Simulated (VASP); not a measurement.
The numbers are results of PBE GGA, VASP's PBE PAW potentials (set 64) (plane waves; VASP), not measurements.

Input for VASP

### KPOINTS
```
Automatic mesh
0
Gamma
6 6 6
0 0 0
```

INCAR:
```
! general
SYSTEM  = Sn
PREC    = Accurate
ENCUT   = 520
LREAL   = .FALSE.
LASPH   = .TRUE.

! electronic loop
EDIFF   = 1E-6
NELM    = 100
ALGO    = Normal
LMAXMIX = 4

! smearing
ISMEAR  = 0
SIGMA   = 0.05

! functional
GGA     = PE

! output
LWAVE   = .TRUE.
LCHARG  = .FALSE.
```

POSCAR:
```
Sn
1
    0.0000000000     3.2932782929     3.2932782929
    3.2932782929     0.0000000000     3.2932782929
    3.2932782929     3.2932782929     0.0000000000
Sn
2
Direct
  0.0000000000   0.0000000000   0.0000000000
  0.2500000000   0.2500000000   0.2500000000
```

POTCAR, in this order: Sn_d (PBE.64 set). Program: vasp_std.

Output of the run:

### OUTCAR
```
 ion  position               nearest neighbor table
   1  0.000  0.000  0.000-   2 2.85   2 2.85   2 2.85   2 2.85
   2  0.250  0.250  0.250-   1 2.85   1 2.85   1 2.85   1 2.85
  LATTYP: Found a face centered cubic cell.
 ALAT       =     6.5865565858
 Subroutine PRICEL returns:
 Original cell was already a primitive cell.
 Subroutine GETGRP returns: Found 48 space group operations
The static configuration has the point symmetry T_d .
 The point group associated with its full space group is O_h .
The dynamic configuration has the point symmetry T_d .
 Subroutine INISYM returns: Found 48 space group operations
 Subroutine IBZKPT returns following result:
 Found     16 irreducible k-points:

 Following reciprocal coordinates:
            Coordinates               Weight
  0.000000  0.000000  0.000000      1.000000
  0.166667  0.000000  0.000000      8.000000
  0.333333  0.000000  0.000000      8.000000
  0.500000  0.000000  0.000000      4.000000
  0.166667  0.166667  0.000000      6.000000
  0.333333  0.166667  0.000000     24.000000
  0.500000  0.166667  0.000000     24.000000
 -0.333333  0.166667  0.000000     24.000000
 -0.166667  0.166667  0.000000     12.000000
  0.333333  0.333333  0.000000      6.000000
  0.500000  0.333333  0.000000     24.000000
 -0.333333  0.333333  0.000000     12.000000
  0.500000  0.500000  0.000000      3.000000
  0.500000  0.333333  0.166667     24.000000
 -0.333333  0.333333  0.166667     24.000000
 -0.333333  0.500000  0.166667     12.000000
   k-points           NKPTS =     16   k-points in BZ     NKDIM =     16   number of bands    NBANDS=     18
   number of dos      NEDOS =    301   number of ions     NIONS =      2
   total plane-waves  NPLWV =  46656
   dimension x,y,z NGX =    36 NGY =   36 NGZ =   36
   dimension x,y,z NGXF=    72 NGYF=   72 NGZF=   72
   ions per type =               2
   PREC   = accura    normal or accurate (medium, high low for compatibility)
...
```

OSZICAR:
```
       N       E                     dE             d eps       ncg     rms          rms(c)
DAV:   1     0.206037565944E+03    0.20604E+03   -0.15105E+04   576   0.218E+03
DAV:   2     0.123196885227E+02   -0.19372E+03   -0.19148E+03   576   0.443E+02
DAV:   3    -0.703943766423E+01   -0.19359E+02   -0.19209E+02   650   0.147E+02
DAV:   4    -0.768094521890E+01   -0.64151E+00   -0.64050E+00   672   0.289E+01
DAV:   5    -0.770319845717E+01   -0.22253E-01   -0.22253E-01   776   0.489E+00    0.305E+00
DAV:   6    -0.766689693807E+01    0.36302E-01   -0.28189E-02   690   0.237E+00    0.179E+00
DAV:   7    -0.764939051777E+01    0.17506E-01   -0.48216E-02   634   0.250E+00    0.169E-01
DAV:   8    -0.765121988309E+01   -0.18294E-02   -0.52621E-03   622   0.923E-01    0.597E-02
DAV:   9    -0.765168122084E+01   -0.46134E-03   -0.68198E-04   668   0.167E-01    0.156E-02
DAV:  10    -0.765169273805E+01   -0.11517E-04   -0.33654E-05   676   0.580E-02    0.611E-03
DAV:  11    -0.765169762647E+01   -0.48884E-05   -0.95043E-06   458   0.186E-02    0.183E-03
DAV:  12    -0.765169780985E+01   -0.18337E-06   -0.29205E-07   410   0.646E-03
   1 F= -.76516978E+01 E0= -.76514366E+01  d E =-.522412E-03
```

**OUTCAR**
```
------------------------ aborting loop because EDIFF is reached ----------------------------------------
  FORCE on cell =-STRESS in cart. coord.  units (eV):
  Direction    XX          YY          ZZ          XY          YZ          ZX
  --------------------------------------------------------------------------------------
  Total        0.5345531      0.5345531      0.5345531      0.0000000     -0.0000000      0.0000000
  in kB       11.9890876     11.9890876     11.9890876      0.0000000     -0.0000000      0.0000000
  external PRESSURE =      11.9890876 kB  Pullay stress =       0.0000000 kB
  volume of cell :       71.44
      direct lattice vectors                 reciprocal lattice vectors
     0.000000000  3.293278293  3.293278293    -0.151824400  0.151824400  0.151824400
     3.293278293  0.000000000  3.293278293     0.151824400 -0.151824400  0.151824400
     3.293278293  3.293278293  0.000000000     0.151824400  0.151824400 -0.151824400
 POSITION                                       TOTAL-FORCE (eV/Angst)
 -----------------------------------------------------------------------------------
      0.00000      0.00000      0.00000        -0.000000     -0.000000     -0.000000
      1.64664      1.64664      1.64664         0.000000      0.000000      0.000000
 -----------------------------------------------------------------------------------
    total drift:                                0.000000      0.000000      0.000000
  FREE ENERGIE OF THE ION-ELECTRON SYSTEM (eV)
  ---------------------------------------------------
  free  energy   TOTEN  =        -7.6516978098 eV

  energy  without entropy=       -7.6511753975  energy(sigma->0) =       -7.65143660
```
(Selected blocks of OUTCAR.)

### OUTCAR
```
 val. band max:        4.8590244730   @ k =   0.1667   0.0000   0.0000

 cond. band min:       5.0973128721   @ k =   0.5000   0.0000   0.0000


 Fermi energy:         5.0973126730

 k-point     1 :       0.0000    0.0000    0.0000
  band No.  band energies     occupation
      1     -16.4110      2.00000
      2     -16.4110      2.00000
      3     -16.4110      2.00000
      4     -16.3576      2.00000
      5     -16.3576      2.00000
      6     -16.0830      2.00000
      7     -16.0830      2.00000
      8     -16.0830      2.00000
      9     -16.0786      2.00000
     10     -16.0786      2.00000
     11      -5.1263      2.00000
     12       4.2460      2.00000
     13       5.2741      0.00000
     14       5.2741      0.00000
     15       5.2741      0.00000
     16       7.3394      0.00000
     17       7.3394      0.00000
     18       7.3394      0.00000

 k-point     2 :       0.1667    0.0000    0.0000
  band No.  band energies     occupation
      1     -16.4252      2.00000
      2     -16.4252      2.00000
      3     -16.4052      2.00000
      4     -16.3369      2.00000
      5     -16.3369      2.00000
      6     -16.1116      2.00000
      7     -16.1116      2.00000
      8     -16.0902      2.00000
      9     -16.0540      2.00000
     10     -16.0540      2.00000
     11      -4.8719      2.00000
     12       2.3401      2.00000
     13       4.8590      2.00000
     14       4.8590      2.00000
     15       5.6374      0.00000
     16       7.8760      0.00000
     17       7.8760      0.00000
     18       8.4229      0.00000

 k-point     3 :       0.3333    0.0000    0.0000
  band No.  band energies     occupation
      1     -16.4393      2.00000
      2     -16.4393      2.00000
      3     -16.3929      2.00000
      4     -16.3119      2.00000
      5     -16.3119      2.00000
      6     -16.1329      2.00000
      7     -16.1329      2.00000
      8     -16.1051      2.00000
      9     -16.0387      2.00000
...
```

Unless said otherwise, spin-orbit coupling is left out, though it shifts the bands of the heavy elements here.

The compound is Sn in the diamond structure, grey tin, stable below 13 °C. The cell is smaller than PBE's equilibrium one: the run finds a pressure of 12 kB (1.2 GPa). The separation between the printed "val. band max" and "cond. band min" comes from the 6×6×6 mesh and is not a band gap: the run is metallic, with the Fermi energy on the level printed as the conduction band minimum.
